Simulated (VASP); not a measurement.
# HfOs (Fm-3m) in VASP: further runs

HfOs is run at these levels: PBE; tasks: single point, relaxation of cell and atoms.

Program: VASP 6.6.1. These are calculated values, not measurements. Logs are shortened: lines on timing, memory, paths and dates and some standing lists are left out, and cuts for length are marked.

### Step 1. The cell of the first run

Symmetry: Fm-3m, No. 225, cubic system. Conventional cell: a = 5.295 Å, b = 5.295 Å, c = 5.295 Å, α = 90.00°, β = 90.00°, γ = 90.00°. Hf (site symmetry m-3m) has 6 Os at 2.65 Å within 3.5 Å. Within 3.5 Å of Os (site symmetry m-3m) lie 6 Hf at 2.65 Å.

The cell was generated, and may not be a known phase.

### Step 2. Single point, PBE

The input, INCAR:

```
  PREC = Accurate
  ENCUT = 600
  EDIFF = 1E-6
  ISMEAR = 0
  SIGMA = 0.1
  LREAL = F
  LASPH = T
  NELM = 120
  ALGO = Normal
  ISIF = 2
  LWAVE = F
  LCHARG = F
  GGA = PE
  NBANDS = 16
  GGA_COMPAT = F
```

The input, KPOINTS:

```
Automatic mesh
0
Gamma
  6 6 6
```

The input, POSCAR:

```
HfOs
1.0
    0.0000000000      2.6473038200      2.6473038200
    2.6473038200      0.0000000000      2.6473038200
    2.6473038200      2.6473038200      0.0000000000
Hf Os
1 1
Direct
    0.0000000000      0.0000000000      0.0000000000
    0.5000000000      0.5000000000      0.5000000000
```

Potentials or basis: VASP PAW PBE potentials, release 64 (Hf_pv, Os).

Run with:

```
$ cat potpaw_PBE.64/Hf_pv/POTCAR potpaw_PBE.64/Os/POTCAR > POTCAR
$ mpirun -np 1 vasp_std > vasp.out
```

OUTCAR:

```text
PREC = Accurate
   ENCUT = 600
   EDIFF = 1E-6
   ISMEAR = 0
   LREAL = F
   LASPH = T
   NELM = 120
   ISIF = 2
   GGA = PE

 ion  position               nearest neighbor table
   1  0.000  0.000  0.000-   2 2.65   2 2.65   2 2.65   2 2.65   2 2.65   2 2.65
   2  0.500  0.500  0.500-   1 2.65   1 2.65   1 2.65   1 2.65   1 2.65   1 2.65

  LATTYP: Found a face centered cubic cell.
 ALAT       =     5.2946076400

  Lattice vectors:

 A1 = (   0.0000000000,   2.6473038200,   2.6473038200)
 A2 = (   2.6473038200,   0.0000000000,   2.6473038200)
 A3 = (   2.6473038200,   2.6473038200,   0.0000000000)

Analysis of symmetry for initial positions (statically):
=====================================================================
 Subroutine PRICEL returns:
 Original cell was already a primitive cell.

 Routine SETGRP: Setting up the symmetry group for a
 face centered cubic supercell.

 Subroutine GETGRP returns: Found 48 space group operations
 (whereof 48 operations were pure point group operations)
 out of a pool of 48 trial point group operations.

The static configuration has the point symmetry O_h .

Analysis of symmetry for dynamics (positions and initial velocities):
=====================================================================
 Subroutine PRICEL returns:
 Original cell was already a primitive cell.

 Routine SETGRP: Setting up the symmetry group for a
 face centered cubic supercell.

 Subroutine GETGRP returns: Found 48 space group operations
 (whereof 48 operations were pure point group operations)
 out of a pool of 48 trial point group operations.

The dynamic configuration has the point symmetry O_h .

 Subroutine INISYM returns: Found 48 space group operations
 (whereof 48 operations are pure point group operations),
 and found     1 'primitive' translations

----------------------------------------------------------------------------------------

                                     Primitive cell

  volume of cell :      37.1058

  direct lattice vectors                    reciprocal lattice vectors
     0.000000000  2.647303820  2.647303820    -0.188871408  0.188871408  0.188871408
     2.647303820  0.000000000  2.647303820     0.188871408 -0.188871408  0.188871408
     2.647303820  2.647303820  0.000000000     0.188871408  0.188871408 -0.188871408

  length of vectors
     3.743852966  3.743852966  3.743852966     0.327134875  0.327134875  0.327134875

  position of ions in fractional coordinates (direct lattice)
     0.000000000  0.000000000  0.000000000
     0.500000000  0.500000000  0.500000000

  ion indices of the primitive-cell ions
   primitive index   ion index
                 1           1
                 2           2

----------------------------------------------------------------------------------------

 KPOINTS: Automatic mesh

Automatic generation of k-mesh.
 Grid dimensions read from file:
 generate k-points for:    6    6    6

 Generating k-lattice:

  Cartesian coordinates                     Fractional coordinates (reciprocal lattice)
    -0.031478568  0.031478568  0.031478568     0.166666667  0.000000000  0.000000000
     0.031478568 -0.031478568  0.031478568     0.000000000  0.166666667  0.000000000
     0.031478568  0.031478568 -0.031478568     0.000000000  0.000000000  0.166666667

  Length of vectors
     0.054522479  0.054522479  0.054522479

  Shift w.r.t. Gamma in fractional coordinates (k-lattice)
     0.000000000  0.000000000  0.000000000

 Subroutine IBZKPT returns following result:
 ===========================================

 Found     16 irreducible k-points:

 Following reciprocal coordinates:
            Coordinates               Weight
  0.000000  0.000000  0.000000      1.000000
  0.166667  0.000000  0.000000      8.000000
  0.333333  0.000000  0.000000      8.000000
  0.500000  0.000000  0.000000      4.000000
  0.166667  0.166667  0.000000      6.000000
  0.333333  0.166667  0.000000     24.000000
[... 8 lines left out ...]
 -0.333333  0.333333  0.166667     24.000000
 -0.333333  0.500000  0.166667     12.000000
   k-points           NKPTS =     16   k-points in BZ     NKDIM =     16   number of bands    NBANDS=     16
   number of dos      NEDOS =    301   number of ions     NIONS =      2
   total plane-waves  NPLWV =  27000
   dimension x,y,z NGX =    30 NGY =   30 NGZ =   30
   dimension x,y,z NGXF=    60 NGYF=   60 NGZF=   60
   ions per type =               1   1
   NGX,Y,Z   is equivalent  to a cutoff of  13.32, 13.32, 13.32 a.u.
   NGXF,Y,Z  is equivalent  to a cutoff of  26.64, 26.64, 26.64 a.u.
 SYSTEM =  unknown system
   PREC   = accura    normal or accurate (medium, high low for compatibility)
   ISTART =      0    job   : 0-new  1-cont  2-samecut
   ICHARG =      2    charge: 1-file 2-atom 10-const
   ISPIN  =      1    spin polarized calculation?
   LNONCOLLINEAR =      F non collinear calculations
   LSORBIT =      F    spin-orbit coupling
   LASPH  =      T    aspherical Exc in radial PAW
   ENCUT  =  600.0 eV  44.10 Ry    6.64 a.u.   7.48  7.48  7.48*2*pi/ulx,y,z
   NELM   =    120;   NELMIN=  2; NELMDL= -5     # of ELM steps
   EDIFF  = 0.1E-05   stopping-criterion for ELM
   LREAL  =      F    real-space projection
   EDIFFG = 0.1E-04   stopping-criterion for IOM
   NSW    =      0    number of steps for IOM
   IBRION =     -1    ionic relax: 0-MD 1-quasi-New 2-CG
   NFREE  =      0    steps in history (QN), initial steepest desc. (CG)
   ISIF   =      2    stress and relaxation
   ISYM   =      2    0-nonsym 1-usesym 2-fastsym
   POTIM  = 0.5000    time-step for ionic-motion
   TEBEG  =    0.0;   TEEND  =   0.0 temperature during run
   PSTRESS=    0.0 pullay stress
   NELECT =      18.0000    total number of electrons
   NUPDOWN=      -1.0000    fix difference up-down
   EMIN   =  10.00;   EMAX   =-10.00  energy-range for DOS
   EFERMI =   0.00;   METHOD = LEGACY
   ISMEAR =     0;   SIGMA  =   0.10  broadening in eV -4-tet -1-fermi 0-gaus
   EFERMI_NEDOS =   21; number of points for ismear=-14 and -15
   IALGO  =     38    algorithm
   IMIX   =      4    mixing-type and parameters
     AMIX     =   0.40;   BMIX     =  1.00
     AMIX_MAG =   1.60;   BMIX_MAG =  1.00
  volume/ion in A,a.u.               =      18.55       125.20
  Fermi-wavevector in a.u.,A,eV,Ry     =   1.286328  2.430808 22.512757  1.654641
  Thomas-Fermi vector in A             =   2.418409
   LORBIT       =      0    0 simple, 1 ext, 2 COOP (PROOUT), +10 PAW based schemes
   GGA     = PE    functional components
   LHFCALC =     F    Hartree Fock is set to
   AEXX    =    0.0000 exact exchange contribution
   IVDW    =     0    specifies the selected vdW correction
   LEPSILON=     F    determine dielectric tensor
   LRPA    =     F    only Hartree local field effects (RPA)
 non-spin polarized calculation
 Gauss-broadening in eV      SIGMA  =   0.10
  energy-cutoff  :      600.00
  volume of cell :       37.11
 maximum number of plane-waves:      1258
 NGX is ok and might be reduce to    30
   NGX = 15   NGY = 15   NGZ = 15

 number of electron      18.0000000 magnetization

 Free energy of the ion-electron system (eV)
  ---------------------------------------------------
  ext. energy  EPLUGINS =         0.00000000
  ---------------------------------------------------
  free energy    TOTEN  =       -20.48222770 eV

  energy without entropy =      -20.46800008  energy(sigma->0) =      -20.47511389

 E-fermi :   5.6518     XC(G=0): -12.1538

 val. band max:        5.4320980543   @ k =   0.5000   0.3333   0.0000
 cond. band min:       5.6688947105   @ k =   0.5000   0.1667   0.0000
 fundamental gap:      0.2367966562
 Fermi energy:         5.6518428936

 k-point     1 :       0.0000    0.0000    0.0000
  band No.  band energies     occupation
      1     -24.3870      2.00000
      2     -24.3870      2.00000
      3     -24.3870      2.00000
      4      -2.1249      2.00000
      5       2.0319      2.00000
      6       2.0319      2.00000
[... 8 lines left out ...]
     15      14.3747      0.00000
     16      17.3435      0.00000

 k-point     2 :       0.1667    0.0000    0.0000
  band No.  band energies     occupation
      1     -24.4357      2.00000
      2     -24.4029      2.00000
      3     -24.4029      2.00000
      4      -1.4446      2.00000
      5       2.3716      2.00000
      6       2.4434      2.00000
[... 8 lines left out ...]
     15      14.8607      0.00000
     16      15.2230      0.00000

 k-point     3 :       0.3333    0.0000    0.0000
  band No.  band energies     occupation
      1     -24.5310      2.00000
      2     -24.4346      2.00000
      3     -24.4346      2.00000
      4       0.3646      2.00000
      5       2.4811      2.00000
      6       3.5012      2.00000
[... 8 lines left out ...]
     15      11.7472      0.00000
     16      17.3519      0.00000

 k-point     4 :       0.5000    0.0000    0.0000
  band No.  band energies     occupation
      1     -24.5777      2.00000
      2     -24.4503      2.00000
      3     -24.4503      2.00000
      4       1.9789      2.00000
      5       2.4684      2.00000
      6       4.2013      2.00000
[... 8 lines left out ...]
     15      10.1020      0.00000
     16      18.3129      0.00000
[... 172 lines left out ...]
 k-point    14 :       0.5000    0.3333    0.1667
  band No.  band energies     occupation
      1     -24.5258      2.00000
      2     -24.4508      2.00000
      3     -24.4451      2.00000
      4       1.1070      2.00000
      5       1.8422      2.00000
      6       3.2512      2.00000
[... 8 lines left out ...]
     15      13.6770      0.00000
     16      15.8365      0.00000

 k-point    15 :      -0.3333    0.3333    0.1667
  band No.  band energies     occupation
      1     -24.5197      2.00000
      2     -24.4715      2.00000
      3     -24.4592      2.00000
      4       2.2190      2.00000
      5       2.3277      2.00000
      6       2.9765      2.00000
[... 8 lines left out ...]
     15      11.3776      0.00000
     16      16.0276      0.00000

 k-point    16 :      -0.3333    0.5000    0.1667
  band No.  band energies     occupation
      1     -24.4977      2.00000
      2     -24.4726      2.00000
      3     -24.4587      2.00000
      4       1.5665      2.00000
      5       2.1227      2.00000
      6       3.0131      2.00000
[... 8 lines left out ...]
     15      11.5593      0.00000
     16      15.1507      0.00000

------------------------ aborting loop because EDIFF is reached ----------------------------------------

  FORCE on cell =-STRESS in cart. coord.  units (eV):
  Direction    XX          YY          ZZ          XY          YZ          ZX
  --------------------------------------------------------------------------------------
  -------------------------------------------------------------------------------------
  Total        2.2776845      2.2776845      2.2776845      0.0000000     -0.0000000      0.0000000
  in kB       98.3473819     98.3473819     98.3473819      0.0000000     -0.0000000      0.0000000
  external PRESSURE =      98.3473819 kB  Pullay stress =       0.0000000 kB

 VOLUME and BASIS-vectors are now :
 -----------------------------------------------------------------------------
  energy-cutoff  :      600.00
  volume of cell :       37.11
      direct lattice vectors                 reciprocal lattice vectors
     0.000000000  2.647303820  2.647303820    -0.188871408  0.188871408  0.188871408
     2.647303820  0.000000000  2.647303820     0.188871408 -0.188871408  0.188871408
     2.647303820  2.647303820  0.000000000     0.188871408  0.188871408 -0.188871408

 POSITION                                       TOTAL-FORCE (eV/Angst)
 -----------------------------------------------------------------------------------
      0.00000      0.00000      0.00000        -0.000000      0.000000     -0.000000
      2.64730      2.64730      2.64730         0.000000     -0.000000      0.000000
 -----------------------------------------------------------------------------------
    total drift:                               -0.000000      0.000000      0.000000

  FREE ENERGIE OF THE ION-ELECTRON SYSTEM (eV)
  ---------------------------------------------------
  free  energy   TOTEN  =       -20.4822277037 eV

  energy  without entropy=      -20.4680000824  energy(sigma->0) =      -20.47511389
```

Wall time 24 s (1 thread of Intel Xeon 8259CL, shared host); peak memory 0.17 GiB.

What came out:

```yaml
Free_energy: -20.4822 eV
Pressure: 9.8 GPa
Band_gap_on_the_k_mesh: zero (bands 9 and 10 overlap by 0.05 eV)
```

Levels at points of the mesh, in eV from the Fermi level:
```
           k point  band 7  band 8  band 9  band 10  band 11  band 12
(0.00, 0.00, 0.00)   -3.28   -3.28   -3.28     5.75     5.75     5.75
(0.50, 0.00, 0.00)   -1.45   -0.26   -0.26     0.71     0.75     0.75
(0.50, 0.50, 0.00)   -2.28    0.05    0.06     0.06     4.50     4.50
```

Caveat: the cell stands under pressure; spin-orbit coupling is left out, which moves the levels of the heavy elements.

### Step 3. Single point, PBE

This run uses another cell than the first one, of 19.67 Å³/atom.

The input, INCAR:

```
SYSTEM = HfOs
  PREC = Accurate
  ENCUT = 600
  EDIFF = 1E-6
  ISMEAR = 0
  SIGMA = 0.1
  LREAL = .False.
  LASPH = .True.
  NELM = 120
  ALGO = Normal
  ISIF = 2
  LWAVE = .False.
  LCHARG = .False.
  GGA = PE
  NBANDS = 16
  GGA_COMPAT = .False.
```

The input, KPOINTS:

```
regular mesh
0
Gamma
  6 6 6
  0 0 0
```

The input, POSCAR:

```
HfOs
1.0
    0.0000000000      2.6995762751      2.6995762751
    2.6995762751      0.0000000000      2.6995762751
    2.6995762751      2.6995762751      0.0000000000
Hf Os
1 1
Direct
    0.0000000000      0.0000000000      0.0000000000
    0.5000000000      0.5000000000      0.5000000000
```

Potentials or basis: VASP PAW PBE potentials, release 64 (Hf_pv, Os).

Run with:

```
$ cat potpaw_PBE.64/Hf_pv/POTCAR potpaw_PBE.64/Os/POTCAR > POTCAR
$ mpirun -np 1 vasp_std > vasp.out
```

Run time: 22 s. Hardware: 1 thread of Intel Xeon 8259CL, shared host; peak memory 0.18 GiB.

The run converged. Its results:

- Free energy: -20.5421 eV
- Pressure: -0.8 GPa
- Band gap on the k mesh: zero (bands 9 and 10 overlap by 0.06 eV)

Levels at points of the mesh, in eV from the Fermi level:
| k point | band 6 | band 7 | band 8 | band 9 | band 10 | band 11 | band 12 | band 13 |
| --- | --- | --- | --- | --- | --- | --- | --- | --- |
| (0.00, 0.00, 0.00) | -3.34 | -2.98 | -2.98 | -2.98 | 5.37 | 5.37 | 5.37 | 8.04 |
| (0.50, 0.00, 0.00) | -1.37 | -1.37 | -0.24 | -0.24 | 0.58 | 0.76 | 0.76 | 3.56 |
| (0.50, 0.50, 0.00) | -2.53 | -2.17 | 0.01 | 0.07 | 0.07 | 4.30 | 4.30 | 5.17 |

Caveat: spin-orbit coupling is left out, which moves the levels of the heavy elements.

[end of part 1 of 2]

The gap in the log of VASP goes by the Fermi energy; the results here count the filled bands.